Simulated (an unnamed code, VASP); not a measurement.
**ZnPd2 (Pd-Zn-Pd stack, (111) layers) in two plane-wave programs**

Wanted: the spread between two codes on one cell, functional and k mesh. The cell is taken from a series of runs on this material, whose earlier steps may have relaxed, scaled, displaced or heated it; both programs get it as it stands.

Method: plane waves, with VASP 6.6.1 beside it; PBEsol, in the unnamed code.

### 1. Starting point

The cell holds 3 atoms: 2 Pd and 1 Zn. Cell: a = 2.738 Å, b = 2.738 Å, c = 32.866 Å, α = 90.0°, β = 90.0°, γ = 120.0°. It derives from ZnPd2. Vacuum lies along c.

Structure file:

```xyz
3
Lattice="2.7378 0.0000 0.0000 -1.3689 2.3710 0.0000 0.0000 0.0000 32.8662" Properties=species:S:1:pos:R:3
Pd    2.7378    0.0000    5.7589
Pd    1.3689    0.7903    9.7743
Zn    0.0000    1.5806    7.7666
```

### 2. VASP: zone-centre phonons, PBEsol

Second derivatives magnify differences that forces hide, and they need a tight electronic threshold.

Lines of VASP's logs that name or quote its potential files are left out.

File INCAR:

```
SYSTEM = ZnPd2
PREC = Accurate
ENCUT = 500
EDIFF = 1E-08
NELM = 120
ISMEAR = 1
SIGMA = 0.2
LREAL = .FALSE.
ALGO = Normal
GGA = PS
NBANDS = 22
LASPH = .TRUE.
LORBIT = 11
LWAVE = .FALSE.
LCHARG = .FALSE.
ISIF = 2
IBRION = 8
GGA_COMPAT = .FALSE.
NELMDL = -8
KPAR = 2
```

File POSCAR:

```
ZnPd2
1.0
    2.7377627109      0.0000000000      0.0000000000
   -1.3688813555      2.3709720572      0.0000000000
    0.0000000000      0.0000000000     32.8662397607
Pd Zn
2 1
Direct
    1.0000000000      0.0000000000      0.1752210704
    0.6666666666      0.3333333334      0.2973952104
    0.3333333333      0.6666666667      0.2363081404
```

File KPOINTS:

```
Automatic mesh
0
Gamma
6 6 1
0 0 0
```

PAW data sets: Pd and Zn (PBE family, release 64).

Started as:

```console
$ mpirun -np 2 vasp_std
```

Numbers of over 12 decimals in the logs are rounded to 6 here.

The program printed:

```text
[banner, memory and clock lines left out]
running    2 mpi-ranks, on    1 nodes
 distrk:  each k-point on    1 cores,    2 groups
 distr:  one band on    1 cores,    1 groups

 POSCAR found type information on POSCAR PdZn
 POSCAR found :  2 types and       3 ions
|                                                                             |
|               ----> ADVICE to this user running VASP <----                  |
|                                                                             |
|     You enforced a specific xc type in the INCAR file but a different       |
|     [... a line on the potential file left out ...]
|     I HOPE YOU KNOW WHAT YOU ARE DOING!                                     |
|                                                                             |

 LDA part: xc-table for (Slater+PW92), standard interpolation
 POSCAR, INCAR and KPOINTS ok, starting setup
 FFT: planning ... GRIDC
 FFT: planning ... GRID_SOFT
 FFT: planning ... GRID
 WAVECAR not read
 entering main loop
       N       E                     dE             d eps       ncg     rms          rms(c)
DAV:   1     0.199573130629E+03    0.19957E+03   -0.12911E+04   316   0.118E+03
DAV:   2    -0.303217236276E+01   -0.20261E+03   -0.19246E+03   386   0.271E+02
DAV:   3    -0.140937001921E+02   -0.11062E+02   -0.10427E+02   338   0.780E+01
DAV:   4    -0.142531359753E+02   -0.15944E+00   -0.15935E+00   396   0.931E+00
DAV:   5    -0.142568086058E+02   -0.36726E-02   -0.36726E-02   400   0.117E+00
DAV:   6    -0.142569234136E+02   -0.11481E-03   -0.11481E-03   408   0.191E-01
DAV:   7    -0.142569288604E+02   -0.54468E-05   -0.54470E-05   422   0.363E-02
DAV:   8    -0.142569291580E+02   -0.29752E-06   -0.29764E-06   440   0.671E-03    0.102E+01
DAV:   9    -0.136417104556E+02    0.61522E+00   -0.17712E+00   388   0.273E+01    0.551E+00
DAV:  10    -0.135385378831E+02    0.10317E+00   -0.28554E-01   326   0.421E+00    0.161E+00
DAV:  11    -0.135290526723E+02    0.94852E-02   -0.21864E-02   340   0.113E+00    0.240E-01
DAV:  12    -0.135276250944E+02    0.14276E-02   -0.29494E-03   368   0.575E-01    0.865E-02
DAV:  13    -0.135274699398E+02    0.15515E-03   -0.60268E-04   374   0.364E-01    0.491E-02
DAV:  14    -0.135274307733E+02    0.39166E-04   -0.31965E-04   346   0.161E-01    0.536E-02
[...]
DAV:  23    -0.135280961125E+02   -0.32224E-05   -0.13828E-07   262   0.124E-03    0.149E-04
DAV:  24    -0.135280974913E+02   -0.13789E-05   -0.30705E-08   252   0.464E-04    0.154E-04
DAV:  25    -0.135280982014E+02   -0.71003E-06   -0.15380E-08   262   0.721E-04    0.129E-04
DAV:  26    -0.135280984639E+02   -0.26248E-06   -0.14707E-09   226   0.404E-04    0.501E-05
DAV:  27    -0.135280985387E+02   -0.74874E-07   -0.34946E-10   232   0.998E-05    0.257E-05
DAV:  28    -0.135280985689E+02   -0.30138E-07   -0.11500E-10   214   0.745E-05    0.938E-06
DAV:  29    -0.135280985793E+02   -0.10474E-07   -0.25723E-11   214   0.497E-05    0.698E-06
DAV:  30    -0.135280985809E+02   -0.15939E-08    0.29613E-11   208   0.406E-05
   1 F= -.13528099E+02 E0= -.13525395E+02  d E =-.811088E-02
 Linear response reoptimize wavefunctions to high precision
DAV:   1    -0.135280985817E+02   -0.76579E-09    0.38342E-11   220   0.147E-05
DAV:   2    -0.135280985814E+02    0.24738E-09    0.44873E-11   196   0.842E-06
DAV:   3    -0.135280985815E+02   -0.43656E-10    0.39017E-11   190   0.562E-06
 Linear response DOF=           4
 Linear response progress:
  Degree of freedom:   1/  4
       N       E                     dE             d eps       ncg     rms          rms(c)
RMM:   1    -0.240111617105E+00   -0.24011E+00   -0.23819E-01  1585   0.290E+00
RMM:   2    -0.239697579489E+00    0.41404E-03   -0.19069E-02  1395   0.835E-01    0.813E-02
RMM:   3    -0.239488717296E+00    0.20886E-03   -0.92004E-04  1377   0.248E-01    0.494E-02
RMM:   4    -0.239109082409E+00    0.37963E-03   -0.32624E-04  1385   0.114E-01    0.858E-03
RMM:   5    -0.239096339187E+00    0.12743E-04   -0.20412E-05  1436   0.350E-02    0.628E-03
RMM:   6    -0.239066226075E+00    0.30113E-04   -0.28523E-06  1449   0.124E-02    0.242E-03
RMM:   7    -0.239041122350E+00    0.25104E-04   -0.55621E-07  1495   0.472E-03    0.153E-03
RMM:   8    -0.239039135277E+00    0.19871E-05   -0.12449E-07  1494   0.241E-03    0.461E-04
RMM:   9    -0.239038217129E+00    0.91815E-06   -0.30177E-08  1434   0.875E-04    0.289E-04
RMM:  10    -0.239036915374E+00    0.13018E-05   -0.66236E-09  1438   0.496E-04    0.878E-05
RMM:  11    -0.239037480015E+00   -0.56464E-06   -0.48536E-09  1446   0.222E-04    0.472E-05
RMM:  12    -0.239037561427E+00   -0.81412E-07   -0.17762E-09  1555   0.941E-05    0.351E-05
RMM:  13    -0.239037674721E+00   -0.11329E-06   -0.16343E-09  1505   0.485E-05    0.105E-05
RMM:  14    -0.239037701664E+00   -0.26944E-07   -0.21302E-09  1494   0.340E-05    0.830E-06
RMM:  15    -0.239037699579E+00    0.20857E-08   -0.22639E-09  1393   0.209E-05    0.654E-06
 first order change of Fermi-energy   0.14517E-03
 force on displaced ion       1 direction 1 :  -1.328  -0.000   0.000
 Linear response progress:
  Degree of freedom:   2/  4
       N       E                     dE             d eps       ncg     rms          rms(c)
RMM:   1    -0.311746065292E+00   -0.31175E+00   -0.26048E-01   567   0.310E+00
RMM:   2    -0.309160119210E+00    0.25859E-02   -0.27268E-02   503   0.104E+00    0.214E-01
RMM:   3    -0.310036789269E+00   -0.87667E-03   -0.34809E-03   489   0.419E-01    0.168E-01
RMM:   4    -0.309655413060E+00    0.38138E-03   -0.12086E-03   481   0.257E-01    0.108E-01
RMM:   5    -0.309628845222E+00    0.26568E-04   -0.26120E-04   469   0.133E-01    0.405E-02
RMM:   6    -0.309757679177E+00   -0.12883E-03   -0.68553E-05   486   0.612E-02    0.972E-03
RMM:   7    -0.309743429493E+00    0.14250E-04   -0.56602E-06   517   0.174E-02    0.557E-03
RMM:   8    -0.309697312067E+00    0.46117E-04   -0.18615E-06   490   0.862E-03    0.120E-03
RMM:   9    -0.309691883739E+00    0.54283E-05   -0.11044E-07   490   0.278E-03    0.467E-04
RMM:  10    -0.309695285161E+00   -0.34014E-05   -0.17535E-08   522   0.970E-04    0.243E-04
RMM:  11    -0.309698202765E+00   -0.29176E-05   -0.37184E-08   545   0.730E-04    0.179E-04
RMM:  12    -0.309699639664E+00   -0.14369E-05   -0.73414E-09   509   0.278E-04    0.106E-04
RMM:  13    -0.309702013756E+00   -0.23741E-05   -0.29200E-08   555   0.326E-04    0.535E-05
RMM:  14    -0.309703177862E+00   -0.11641E-05   -0.10837E-09   553   0.158E-04    0.318E-05
RMM:  15    -0.309703061757E+00    0.11610E-06    0.27993E-09   553   0.964E-05    0.171E-05
RMM:  16    -0.309702889644E+00    0.17211E-06    0.61100E-09   552   0.568E-05    0.120E-05
RMM:  17    -0.309702794299E+00    0.95345E-07    0.58903E-09   557   0.475E-05    0.567E-06
RMM:  18    -0.309702822867E+00   -0.28568E-07    0.27652E-09   538   0.273E-05    0.264E-06
RMM:  19    -0.309702829611E+00   -0.67439E-08    0.12977E-09   544   0.221E-05    0.152E-06
 first order change of Fermi-energy  -0.70525E+00
 force on displaced ion       1 direction 3 :  -0.000   0.000  -7.645
 Linear response progress:
  Degree of freedom:   3/  4
       N       E                     dE             d eps       ncg     rms          rms(c)
RMM:   1    -0.201106066195E+00   -0.20111E+00    0.50339E-02   851   0.203E+00
RMM:   2    -0.201457486746E+00   -0.35142E-03   -0.81448E-04   873   0.201E-01    0.386E-02
RMM:   3    -0.201212851454E+00    0.24464E-03   -0.25272E-05   905   0.339E-02    0.231E-02
RMM:   4    -0.200909620319E+00    0.30323E-03   -0.21368E-05   930   0.290E-02    0.239E-03
RMM:   5    -0.200919737161E+00   -0.10117E-04   -0.68145E-07   926   0.523E-03    0.937E-04
RMM:   6    -0.200921384240E+00   -0.16471E-05   -0.83779E-08   968   0.170E-03    0.176E-04
RMM:   7    -0.200920857376E+00    0.52686E-06   -0.14186E-08   972   0.598E-04    0.877E-05
RMM:   8    -0.200920451966E+00    0.40541E-06   -0.14667E-09   961   0.282E-04    0.479E-05
RMM:   9    -0.200920122678E+00    0.32929E-06   -0.89848E-10   989   0.127E-04    0.219E-05
RMM:  10    -0.200920132051E+00   -0.93733E-08    0.13233E-10  1010   0.591E-05    0.471E-06
 first order change of Fermi-energy  -0.20480E-03
 force on displaced ion       3 direction 1 :  -2.652   0.000   0.000
 Linear response progress:
  Degree of freedom:   4/  4
       N       E                     dE             d eps       ncg     rms          rms(c)
RMM:   1    -0.235362670318E+00   -0.23536E+00    0.65618E-02   492   0.227E+00
RMM:   2    -0.234434496811E+00    0.92817E-03   -0.14334E-03   458   0.313E-01    0.141E-01
RMM:   3    -0.234564757950E+00   -0.13026E-03   -0.66088E-04   521   0.155E-01    0.179E-01
RMM:   4    -0.233948220617E+00    0.61654E-03   -0.36919E-04   496   0.116E-01    0.786E-02
RMM:   5    -0.233759273875E+00    0.18895E-03   -0.76617E-05   499   0.550E-02    0.254E-02
RMM:   6    -0.233773611346E+00   -0.14337E-04   -0.24942E-05   519   0.270E-02    0.150E-03
RMM:   7    -0.233781609154E+00   -0.79978E-05    0.37927E-07   524   0.427E-03    0.600E-04
RMM:   8    -0.233783187724E+00   -0.15786E-05   -0.29595E-08   535   0.986E-04    0.262E-04
RMM:   9    -0.233783632012E+00   -0.44429E-06   -0.96377E-08   547   0.385E-04    0.124E-04
RMM:  10    -0.233783342436E+00    0.28958E-06    0.23496E-07   537   0.203E-04    0.911E-05
RMM:  11    -0.233783290735E+00    0.51701E-07   -0.38994E-07   519   0.274E-04    0.570E-05
RMM:  12    -0.233783224091E+00    0.66644E-07    0.30967E-07   562   0.201E-04    0.479E-05
RMM:  13    -0.233783304336E+00   -0.80245E-07   -0.11511E-07   555   0.940E-05    0.129E-05
RMM:  14    -0.233783294586E+00    0.97504E-08   -0.62120E-09   558   0.317E-05    0.928E-06
 first order change of Fermi-energy   0.15997E-02
 force on displaced ion       3 direction 3 :  -0.000   0.000 -14.599
 Linear response finished
```

From OUTCAR (step 2):

```text
ion  position               nearest neighbor table
   1  0.000  0.000  0.175-   3 2.56   3 2.56   3 2.56
   2  0.667  0.333  0.297-   3 2.56   3 2.56   3 2.56
   3  0.333  0.667  0.236-   1 2.56   2 2.56   2 2.56   1 2.56   2 2.56   1 2.56

  LATTYP: Found a hexagonal cell.
 ALAT       =     2.7377627109
 C/A-ratio  =    12.0047802645

 Subroutine GETGRP returns: Found 12 space group operations
 (whereof  6 operations were pure point group operations)

The static configuration has the point symmetry C_3v.
 The point group associated with its full space group is D_3d.

 Found      7 irreducible k-points:

   k-points           NKPTS =      7   k-points in BZ     NKDIM =      7   number of bands    NBANDS=     22

   dimension x,y,z NGX =    20 NGY =   20 NGZ =  240
   dimension x,y,z NGXF=    40 NGYF=   40 NGZF=  480

   ENCUT  =  500.0 eV  36.75 Ry    6.06 a.u.   4.99  4.99 59.92*2*pi/ulx,y,z

   NELECT =      32.0000    total number of electrons

 k-points in reciprocal lattice and weights: Automatic mesh
   0.00000000  0.00000000  0.00000000       0.028
   0.16666667  0.00000000  0.00000000       0.167
   0.33333333  0.00000000  0.00000000       0.167
   0.50000000  0.00000000  0.00000000       0.083
   0.16666667  0.16666667  0.00000000       0.167
   0.33333333  0.16666667  0.00000000       0.333
   0.33333333  0.33333333  0.00000000       0.056

 average (electrostatic) potential at core
       1 -82.4353       2 -82.4353       3 -41.5615

  Total        0.1037919      0.1037919     -0.1351344     -0.0000000      0.0000000     -0.0000000
  in kB        0.7794740      0.7794740     -1.0148553     -0.0000000      0.0000000     -0.0000000
  external PRESSURE =       0.1813642 kB  Pullay stress =       0.0000000 kB

  energy-cutoff  :      500.00
  volume of cell :      213.34
      direct lattice vectors                 reciprocal lattice vectors
     2.737762711  0.000000000  0.000000000     0.365261750  0.210883970  0.000000000
    -1.368881355  2.370972057  0.000000000     0.000000000  0.421767940  0.000000000
     0.000000000  0.000000000 32.866239761     0.000000000  0.000000000  0.030426359

 POSITION                                       TOTAL-FORCE (eV/Angst)
 -----------------------------------------------------------------------------------
      0.00000      0.00000      5.75886         0.000000      0.000000      0.031017
      1.36888      0.79032      9.77426        -0.000000      0.000000     -0.031017
     -0.00000      1.58065      7.76656         0.000000     -0.000000      0.000000
 -----------------------------------------------------------------------------------
    total drift:                                0.000005     -0.000002      0.000258

 Eigenvectors and eigenvalues of the dynamical matrix
 ----------------------------------------------------

   1 f  =    8.440996 THz    53.036340 2PiTHz  281.561309 cm-1    34.909137 meV
             X         Y         Z           dx          dy          dz
      0.000000  0.000000  5.758858    -0.000000    0.000000   -0.342203
      1.368881  0.790324  9.774262    -0.000000    0.000000   -0.342203
     -0.000000  1.580648  7.766560     0.000000   -0.000000    0.875097

   2 f  =    4.292589 THz    26.971132 2PiTHz  143.185358 cm-1    17.752714 meV
             X         Y         Z           dx          dy          dz
      0.000000  0.000000  5.758858     0.000000    0.000000    0.707107
      1.368881  0.790324  9.774262     0.000000    0.000000   -0.707107
     -0.000000  1.580648  7.766560     0.000000    0.000000    0.000000

   3 f  =    3.603640 THz    22.642335 2PiTHz  120.204476 cm-1    14.903449 meV
             X         Y         Z           dx          dy          dz
      0.000000  0.000000  5.758858     0.176581   -0.295249   -0.000000
      1.368881  0.790324  9.774262     0.176581   -0.295249    0.000000
     -0.000000  1.580648  7.766560    -0.448436    0.749799    0.000000

   4 f  =    3.603640 THz    22.642335 2PiTHz  120.204476 cm-1    14.903449 meV
             X         Y         Z           dx          dy          dz
      0.000000  0.000000  5.758858    -0.295249   -0.176581    0.000000
      1.368881  0.790324  9.774262    -0.295249   -0.176581   -0.000000
     -0.000000  1.580648  7.766560     0.749799    0.448436    0.000000

   5 f  =    1.739644 THz    10.930507 2PiTHz   58.028286 cm-1     7.194587 meV
             X         Y         Z           dx          dy          dz
      0.000000  0.000000  5.758858    -0.362953    0.606848   -0.000000
      1.368881  0.790324  9.774262     0.362953   -0.606848    0.000000
     -0.000000  1.580648  7.766560     0.000000    0.000000    0.000000

   6 f  =    1.739644 THz    10.930507 2PiTHz   58.028286 cm-1     7.194587 meV
             X         Y         Z           dx          dy          dz
      0.000000  0.000000  5.758858    -0.606848   -0.362953    0.000000
      1.368881  0.790324  9.774262     0.606848    0.362953   -0.000000
     -0.000000  1.580648  7.766560    -0.000000   -0.000000   -0.000000

   7 f/i=    0.007150 THz     0.044926 2PiTHz    0.238505 cm-1     0.029571 meV
             X         Y         Z           dx          dy          dz
      0.000000  0.000000  5.758858     0.003153    0.617768    0.000000
      1.368881  0.790324  9.774262     0.003153    0.617768    0.000000
     -0.000000  1.580648  7.766560     0.002483    0.486518    0.000000

   8 f/i=    0.007150 THz     0.044926 2PiTHz    0.238505 cm-1     0.029571 meV
             X         Y         Z           dx          dy          dz
      0.000000  0.000000  5.758858     0.617768   -0.003153   -0.000000
      1.368881  0.790324  9.774262     0.617768   -0.003153   -0.000000
     -0.000000  1.580648  7.766560     0.486518   -0.002483   -0.000000

   9 f/i=    0.008122 THz     0.051031 2PiTHz    0.270916 cm-1     0.033589 meV
             X         Y         Z           dx          dy          dz
      0.000000  0.000000  5.758858     0.000000   -0.000000    0.618787
      1.368881  0.790324  9.774262     0.000000   -0.000000    0.618787
     -0.000000  1.580648  7.766560     0.000000   -0.000000    0.483948

 ELASTIC MODULI CONTR FROM IONIC RELAXATION (kBar)
 Direction    XX          YY          ZZ          XY          YZ          ZX
 --------------------------------------------------------------------------------
 XX         -67.8760    -37.7308   -159.6114      0.0000     37.5562     -0.0000
 YY         -37.7308    -67.8760   -159.6114      0.0000    -37.5562      0.0000
 ZZ        -159.6114   -159.6114   -482.4653      0.0000     -0.0000     -0.0000
 XY           0.0000      0.0000      0.0000    -15.0726      0.0000      9.6642
 YZ          37.5562    -37.5562     -0.0000      0.0000    -93.5783      0.0000
 ZX          -0.0000      0.0000     -0.0000      9.6642      0.0000     -6.1965
 --------------------------------------------------------------------------------
```

[end of part 1 of 2]

[Lines on the potential files, build, host, timing and source positions are cut from VASP's logs without a mark.]

[Logs are printed without paths, hosts, clocks, repeated set-up lines and the standing remarks that a program may print on its own settings, such as how far it seeks lower states.]

[Hosts, paths, dates, database ids (printed as entryN), source tags and the programs' standing remarks are cut or masked in the printed files.]

[VASP runs that did not converge can be left out without a line of their own.]
